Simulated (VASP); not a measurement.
Method: LDA (Ceperley-Alder, Perdew-Zunger), VASP's LDA PAW potentials (set 64) (plane waves; VASP).

The input files of a VASP run:

**POSCAR**
```
NaF
1.0
  0.0000000000   2.0633479566   2.0633479566
  2.0633479566   0.0000000000   2.0633479566
  2.0633479566   2.0633479566   0.0000000000
Na F
1 1
Cart
  0.0000000000   0.0000000000   0.0000000000
  2.0633479566   2.0633479566   2.0633479566
```

INCAR:
```
SYSTEM = NaF
PREC = Accurate
ENCUT = 620
EDIFF = 1E-6
NELM = 100
ALGO = Normal
LREAL = .FALSE.
LASPH = .TRUE.
ISMEAR = 0
SIGMA = 0.05
LWAVE = .FALSE.
LCHARG = .FALSE.
IBRION = 2
ISIF = 3
NSW = 40
EDIFFG = -0.02
PSTRESS = 300
```

File KPOINTS:
```
Automatic mesh
0
Gamma
11 11 11
0 0 0
```

POTCAR, in this order: Na_pv F (LDA.64 set). Program: vasp_std.

Output

**OUTCAR**
```
 ion  position               nearest neighbor table
   1  0.000  0.000  0.000-   2 2.06   2 2.06   2 2.06   2 2.06   2 2.06   2 2.06
   2  0.500  0.500  0.500-   1 2.06   1 2.06   1 2.06   1 2.06   1 2.06   1 2.06
  LATTYP: Found a face centered cubic cell.
 ALAT       =     4.1266959132
 Subroutine PRICEL returns:
 Original cell was already a primitive cell.
 Subroutine GETGRP returns: Found 48 space group operations
The static configuration has the point symmetry O_h .
The dynamic configuration has the point symmetry O_h .
 Subroutine INISYM returns: Found 48 space group operations
 Subroutine IBZKPT returns following result:
 Found     56 irreducible k-points:

 Following reciprocal coordinates:
            Coordinates               Weight
  0.000000  0.000000  0.000000      1.000000
  0.090909  0.000000  0.000000      8.000000
  0.181818  0.000000  0.000000      8.000000
  0.272727  0.000000  0.000000      8.000000
  0.363636  0.000000  0.000000      8.000000
  0.454545  0.000000  0.000000      8.000000
  0.090909  0.090909  0.000000      6.000000
  0.181818  0.090909  0.000000     24.000000
  0.272727  0.090909  0.000000     24.000000
...
```

### OSZICAR
```
       N       E                     dE             d eps       ncg     rms          rms(c)
DAV:   1     0.121091543891E+03    0.12109E+03   -0.94064E+03  1238   0.190E+03
DAV:   2    -0.427642030671E+01   -0.12537E+03   -0.11685E+03  1287   0.412E+02
DAV:   3    -0.979800968937E+01   -0.55216E+01   -0.55076E+01  1394   0.884E+01
DAV:   4    -0.984134072462E+01   -0.43331E-01   -0.43325E-01  1370   0.813E+00
DAV:   5    -0.984168667860E+01   -0.34595E-03   -0.34595E-03  1403   0.750E-01    0.541E+00
DAV:   6    -0.897993956131E+01    0.86175E+00   -0.31071E+00  1545   0.238E+01    0.160E+00
DAV:   7    -0.895290377396E+01    0.27036E-01   -0.38944E-02  1274   0.279E+00    0.962E-01
DAV:   8    -0.893830082970E+01    0.14603E-01   -0.13406E-02  1402   0.272E+00    0.950E-02
DAV:   9    -0.893834678947E+01   -0.45960E-04   -0.14487E-03  1591   0.639E-01    0.452E-02
DAV:  10    -0.893833363858E+01    0.13151E-04   -0.20266E-04  1371   0.203E-01    0.463E-03
DAV:  11    -0.893833325688E+01    0.38171E-06   -0.52617E-06  1376   0.307E-02
   1 F= -.56486197E+01 E0= -.56486197E+01  d E =-.564862E+01
```

File OUTCAR:
```
------------------------ aborting loop because EDIFF is reached ----------------------------------------
  FORCE on cell =-STRESS in cart. coord.  units (eV):
  Direction    XX          YY          ZZ          XY          YZ          ZX
  --------------------------------------------------------------------------------------
  Total        3.3058088      3.3058088      3.3058088      0.0000000     -0.0000000      0.0000000
  in kB      301.4677807    301.4677807    301.4677807      0.0000000     -0.0000000      0.0000000
  external PRESSURE =       1.4677807 kB  Pullay stress =     300.0000000 kB
  volume of cell :       17.57
      direct lattice vectors                 reciprocal lattice vectors
     0.000000000  2.063347957  2.063347957    -0.242324615  0.242324615  0.242324615
     2.063347957  0.000000000  2.063347957     0.242324615 -0.242324615  0.242324615
     2.063347957  2.063347957  0.000000000     0.242324615  0.242324615 -0.242324615
  FREE ENERGIE OF THE ION-ELECTRON SYSTEM (eV)
  ---------------------------------------------------
  free  energy   TOTEN  =        -8.9383332569 eV

  energy  without entropy=       -8.9383332569  energy(sigma->0) =       -8.93833326
  enthalpy is  TOTEN    =        -5.6486196992 eV   P V=        3.2897135577

 reached required accuracy - stopping structural energy minimisation
```
(Selected blocks of OUTCAR.)

The compound is NaF in the rock salt structure. It was relaxed first under an external pressure of 30 GPa.
